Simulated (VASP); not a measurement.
# BIr (Pm-3m) in VASP: single point with PBE

Aim: the single point of BIr with PBE.

All numbers are computed with VASP 6.6.1; they aren't measurements. Logs are shortened: lines on timing, memory, paths and dates and some standing lists are left out, and cuts for length are marked.

## (1) The cell of the first run

Symmetry: Pm-3m, No. 221, cubic system. The conventional cell has a = 2.718 Å, b = 2.718 Å, c = 2.718 Å, α = 90.00°, β = 90.00°, γ = 90.00°. B (site symmetry m-3m) has 8 Ir at 2.35 Å and 6 B at 2.72 Å within 3.1 Å. Ir (site symmetry m-3m) has 8 B at 2.35 Å and 6 Ir at 2.72 Å within 3.1 Å.

## (2) Single point, PBE

Contents of INCAR:

```
SYSTEM = BIr
  PREC = Accurate
  ENCUT = 560
  EDIFF = 1E-6
  ISMEAR = -1
  SIGMA = 0.05
  LREAL = .FALSE.
  LASPH = .TRUE.
  NELM = 120
  ALGO = Normal
  ISIF = 2
  LWAVE = .FALSE.
  LCHARG = .FALSE.
  GGA = PE
  NBANDS = 17
  GGA_COMPAT = .FALSE.
```

Contents of KPOINTS:

```
regular mesh
0
G
  10 10 10
  0 0 0
```

Contents of POSCAR:

```
BIr
1.0
    2.7175675004      0.0000000000      0.0000000000
    0.0000000000      2.7175675004      0.0000000000
    0.0000000000      0.0000000000      2.7175675004
B Ir
1 1
Direct
    0.5000000000      0.5000000000      0.5000000000
    0.0000000000      0.0000000000      0.0000000000
```

Potentials or basis: VASP PAW PBE potentials, release 64 (B, Ir_sv_GW).

Command:

```console
$ cat potpaw_PBE.64/B/POTCAR potpaw_PBE.64/Ir_sv_GW/POTCAR > POTCAR
$ mpirun -np 1 vasp_std > vasp.out
```

OUTCAR:

```text
SYSTEM = BIr
   PREC = Accurate
   ENCUT = 560
   EDIFF = 1E-6
   ISMEAR = -1
   LREAL = .FALSE.
   LASPH = .TRUE.
   NELM = 120
   ISIF = 2
   GGA = PE

 ion  position               nearest neighbor table
   1  0.500  0.500  0.500-   2 2.35   2 2.35   2 2.35   2 2.35   2 2.35   2 2.35   2 2.35   2 2.35

   2  0.000  0.000  0.000-   1 2.35   1 2.35   1 2.35   1 2.35   1 2.35   1 2.35   1 2.35   1 2.35

  LATTYP: Found a simple cubic cell.
 ALAT       =     2.7175675004

  Lattice vectors:

 A1 = (   2.7175675004,   0.0000000000,   0.0000000000)
 A2 = (   0.0000000000,   2.7175675004,   0.0000000000)
 A3 = (   0.0000000000,   0.0000000000,   2.7175675004)

Analysis of symmetry for initial positions (statically):
=====================================================================
 Subroutine PRICEL returns:
 Original cell was already a primitive cell.

 Routine SETGRP: Setting up the symmetry group for a
 simple cubic supercell.

 Subroutine GETGRP returns: Found 48 space group operations
 (whereof 48 operations were pure point group operations)
 out of a pool of 48 trial point group operations.

The static configuration has the point symmetry O_h .

Analysis of symmetry for dynamics (positions and initial velocities):
=====================================================================
 Subroutine PRICEL returns:
 Original cell was already a primitive cell.

 Routine SETGRP: Setting up the symmetry group for a
 simple cubic supercell.

 Subroutine GETGRP returns: Found 48 space group operations
 (whereof 48 operations were pure point group operations)
 out of a pool of 48 trial point group operations.

The dynamic configuration has the point symmetry O_h .

 Subroutine INISYM returns: Found 48 space group operations
 (whereof 48 operations are pure point group operations),
 and found     1 'primitive' translations

----------------------------------------------------------------------------------------

                                     Primitive cell

  volume of cell :      20.0697

  direct lattice vectors                    reciprocal lattice vectors
     2.717567500  0.000000000  0.000000000     0.367976140  0.000000000  0.000000000
     0.000000000  2.717567500  0.000000000     0.000000000  0.367976140  0.000000000
     0.000000000  0.000000000  2.717567500     0.000000000  0.000000000  0.367976140

  length of vectors
     2.717567500  2.717567500  2.717567500     0.367976140  0.367976140  0.367976140

  position of ions in fractional coordinates (direct lattice)
     0.500000000  0.500000000  0.500000000
     0.000000000  0.000000000  0.000000000

  ion indices of the primitive-cell ions
   primitive index   ion index
                 1           1
                 2           2

----------------------------------------------------------------------------------------

 KPOINTS: regular mesh

Automatic generation of k-mesh.
 Grid dimensions read from file:
 generate k-points for:   10   10   10

 Generating k-lattice:

  Cartesian coordinates                     Fractional coordinates (reciprocal lattice)
     0.036797614  0.000000000  0.000000000     0.100000000  0.000000000  0.000000000
     0.000000000  0.036797614  0.000000000     0.000000000  0.100000000  0.000000000
     0.000000000  0.000000000  0.036797614     0.000000000  0.000000000  0.100000000

  Length of vectors
     0.036797614  0.036797614  0.036797614

  Shift w.r.t. Gamma in fractional coordinates (k-lattice)
     0.000000000  0.000000000  0.000000000

 Subroutine IBZKPT returns following result:
 ===========================================

 Found     56 irreducible k-points:

 Following reciprocal coordinates:
            Coordinates               Weight
  0.000000  0.000000  0.000000      1.000000
  0.100000  0.000000  0.000000      6.000000
  0.200000  0.000000  0.000000      6.000000
  0.300000  0.000000  0.000000      6.000000
  0.400000  0.000000  0.000000      6.000000
  0.500000  0.000000  0.000000      3.000000
[... 16 lines left out ...]
  0.200000  0.100000  0.100000     24.000000
  0.300000  0.100000  0.100000     24.000000
 [... further k-points ...]
   k-points           NKPTS =     56   k-points in BZ     NKDIM =     56   number of bands    NBANDS=     17
   number of dos      NEDOS =    301   number of ions     NIONS =      2
   total plane-waves  NPLWV =  13824
   dimension x,y,z NGX =    24 NGY =   24 NGZ =   24
   dimension x,y,z NGXF=    48 NGYF=   48 NGZF=   48
   ions per type =               1   1
   NGX,Y,Z   is equivalent  to a cutoff of  14.68, 14.68, 14.68 a.u.
   NGXF,Y,Z  is equivalent  to a cutoff of  29.36, 29.36, 29.36 a.u.
 SYSTEM =  BIr
   PREC   = accura    normal or accurate (medium, high low for compatibility)
   ISTART =      0    job   : 0-new  1-cont  2-samecut
   ICHARG =      2    charge: 1-file 2-atom 10-const
   ISPIN  =      1    spin polarized calculation?
   LNONCOLLINEAR =      F non collinear calculations
   LSORBIT =      F    spin-orbit coupling
   LASPH  =      T    aspherical Exc in radial PAW
   ENCUT  =  560.0 eV  41.16 Ry    6.42 a.u.   5.24  5.24  5.24*2*pi/ulx,y,z
   NELM   =    120;   NELMIN=  2; NELMDL= -5     # of ELM steps
   EDIFF  = 0.1E-05   stopping-criterion for ELM
   LREAL  =      F    real-space projection
   EDIFFG = 0.1E-04   stopping-criterion for IOM
   NSW    =      0    number of steps for IOM
   IBRION =     -1    ionic relax: 0-MD 1-quasi-New 2-CG
   NFREE  =      0    steps in history (QN), initial steepest desc. (CG)
   ISIF   =      2    stress and relaxation
   ISYM   =      2    0-nonsym 1-usesym 2-fastsym
   POTIM  = 0.5000    time-step for ionic-motion
   TEBEG  =    0.0;   TEEND  =   0.0 temperature during run
   PSTRESS=    0.0 pullay stress
   NELECT =      20.0000    total number of electrons
   NUPDOWN=      -1.0000    fix difference up-down
   EMIN   =  10.00;   EMAX   =-10.00  energy-range for DOS
   EFERMI =   0.00;   METHOD = LEGACY
   ISMEAR =    -1;   SIGMA  =   0.05  broadening in eV -4-tet -1-fermi 0-gaus
   EFERMI_NEDOS =   21; number of points for ismear=-14 and -15
   IALGO  =     38    algorithm
   IMIX   =      4    mixing-type and parameters
     AMIX     =   0.40;   BMIX     =  1.00
     AMIX_MAG =   1.60;   BMIX_MAG =  1.00
  volume/ion in A,a.u.               =      10.03        67.72
  Fermi-wavevector in a.u.,A,eV,Ry     =   1.635201  3.090082 36.380379  2.673882
  Thomas-Fermi vector in A             =   2.726713
   LORBIT       =      0    0 simple, 1 ext, 2 COOP (PROOUT), +10 PAW based schemes
   GGA     = PE    functional components
   LHFCALC =     F    Hartree Fock is set to
   AEXX    =    0.0000 exact exchange contribution
   IVDW    =     0    specifies the selected vdW correction
   LEPSILON=     F    determine dielectric tensor
   LRPA    =     F    only Hartree local field effects (RPA)
 non-spin polarized calculation
  energy-cutoff  :      560.00
  volume of cell :       20.07
 maximum number of plane-waves:       624
 NGX is ok and might be reduce to    24
   NGX = 11   NGY = 11   NGZ = 11

 number of electron      20.0000000 magnetization

 Free energy of the ion-electron system (eV)
  ---------------------------------------------------
  ext. energy  EPLUGINS =         0.00000000
  ---------------------------------------------------
  free energy    TOTEN  =       -15.81128766 eV

  energy without entropy =      -15.80780624  energy(sigma->0) =      -15.80954695

 E-fermi :  12.6488     XC(G=0): -14.1051

 val. band max:       12.5893994816   @ k =   0.4000   0.4000   0.3000
 cond. band min:      12.6882260529   @ k =   0.3000   0.0000   0.0000
 fundamental gap:      0.0988265713
 Fermi energy:        12.6487896901

 k-point     1 :       0.0000    0.0000    0.0000
  band No.  band energies     occupation
      1     -80.8234      2.00000
      2     -37.4865      2.00000
      3     -37.4865      2.00000
      4     -37.4865      2.00000
      5      -1.8368      2.00000
      6       5.6090      2.00000
[... 9 lines left out ...]
     16      28.4188      0.00000
     17      34.5127      0.00000

 k-point     2 :       0.1000    0.0000    0.0000
  band No.  band energies     occupation
      1     -80.8210      2.00000
      2     -37.5287      2.00000
      3     -37.4826      2.00000
      4     -37.4826      2.00000
      5      -1.5992      2.00000
      6       5.6799      2.00000
[... 9 lines left out ...]
     16      28.9273      0.00000
     17      34.2619      0.00000

 k-point     3 :       0.2000    0.0000    0.0000
  band No.  band energies     occupation
      1     -80.8154      2.00000
      2     -37.6394      2.00000
      3     -37.4728      2.00000
      4     -37.4728      2.00000
      5      -0.9215      2.00000
      6       5.8493      2.00000
[... 9 lines left out ...]
     16      30.0035      0.00000
     17      32.0397      0.00000

 k-point     4 :       0.3000    0.0000    0.0000
  band No.  band energies     occupation
      1     -80.8085      2.00000
      2     -37.7750      2.00000
      3     -37.4605      2.00000
      4     -37.4605      2.00000
      5       0.1076      2.00000
      6       5.4848      2.00000
[... 9 lines left out ...]
     16      29.3657      0.00000
     17      29.6005      0.00000
[... 343 lines left out ...]
      1     -80.8165      2.00000
      2     -37.5240      2.00000
      3     -37.5195      2.00000
      4     -37.5195      2.00000
      5      -1.1336      2.00000
      6       5.8964      2.00000
[... 9 lines left out ...]
     16      27.8731      0.00000
     17      32.7857      0.00000

 k-point    23 :       0.2000    0.1000    0.1000
  band No.  band energies     occupation
      1     -80.8112      2.00000
      2     -37.6314      2.00000
      3     -37.5126      2.00000
      4     -37.5097      2.00000
      5      -0.4774      2.00000
      6       6.0626      2.00000
[... 9 lines left out ...]
     16      29.4542      0.00000
     17      31.2444      0.00000

 k-point    24 :       0.3000    0.1000    0.1000
  band No.  band energies     occupation
      1     -80.8041      2.00000
      2     -37.7656      2.00000
      3     -37.4999      2.00000
      4     -37.4971      2.00000
      5       0.5124      2.00000
      6       5.5941      2.00000
[... 9 lines left out ...]
     16      28.7711      0.00000
     17      29.5587      0.00000

 [... further k-points ...]
[... 5 lines left out ...]
  --------------------------------------------------------------------------------------
  -------------------------------------------------------------------------------------
  Total        0.7609923      0.7609923      0.7609923     -0.0000000      0.0000000      0.0000000
  in kB       60.7504980     60.7504980     60.7504980     -0.0000000      0.0000000      0.0000000
  external PRESSURE =      60.7504980 kB  Pullay stress =       0.0000000 kB

 VOLUME and BASIS-vectors are now :
 -----------------------------------------------------------------------------
  energy-cutoff  :      560.00
  volume of cell :       20.07
      direct lattice vectors                 reciprocal lattice vectors
     2.717567500  0.000000000  0.000000000     0.367976140  0.000000000  0.000000000
     0.000000000  2.717567500  0.000000000     0.000000000  0.367976140  0.000000000
     0.000000000  0.000000000  2.717567500     0.000000000  0.000000000  0.367976140

 POSITION                                       TOTAL-FORCE (eV/Angst)
 -----------------------------------------------------------------------------------
      1.35878      1.35878      1.35878         0.000000      0.000000      0.000000
      0.00000      0.00000      0.00000         0.000000      0.000000      0.000000
 -----------------------------------------------------------------------------------
    total drift:                                0.000000      0.000000      0.000000

  FREE ENERGIE OF THE ION-ELECTRON SYSTEM (eV)
  ---------------------------------------------------
  free  energy   TOTEN  =       -15.8112876641 eV

  energy  without entropy=      -15.8078062423  energy(sigma->0) =      -15.80954695
```

Wall time 14 s (1 thread of AMD EPYC 7R13 (Zen 3), shared host); peak memory 0.13 GiB.

Results:

- Free energy: -15.8113 eV
- Pressure: 6.1 GPa
- Band gap on the k mesh: zero (bands 10 and 11 overlap by 0.99 eV)

Levels at points of the mesh, in eV from the Fermi level:
| k point | band 8 | band 9 | band 10 | band 11 | band 12 | band 13 |
| --- | --- | --- | --- | --- | --- | --- |
| (0.00, 0.00, 0.00) | -1.19 | -1.19 | -1.19 | 1.51 | 1.51 | 1.51 |
| (0.50, 0.00, 0.00) | -4.72 | -4.72 | -0.87 | 1.15 | 7.27 | 7.27 |
| (0.50, 0.50, 0.00) | -4.62 | -3.18 | -3.18 | 0.77 | 3.64 | 4.09 |
| (0.50, 0.50, 0.50) | -3.06 | 0.93 | 0.93 | 5.30 | 5.30 | 5.30 |

Caveat: the cell stands under pressure; spin-orbit coupling is left out, which moves the levels of the heavy elements.

The gap in the log of VASP goes by the Fermi energy; the results here count the filled bands.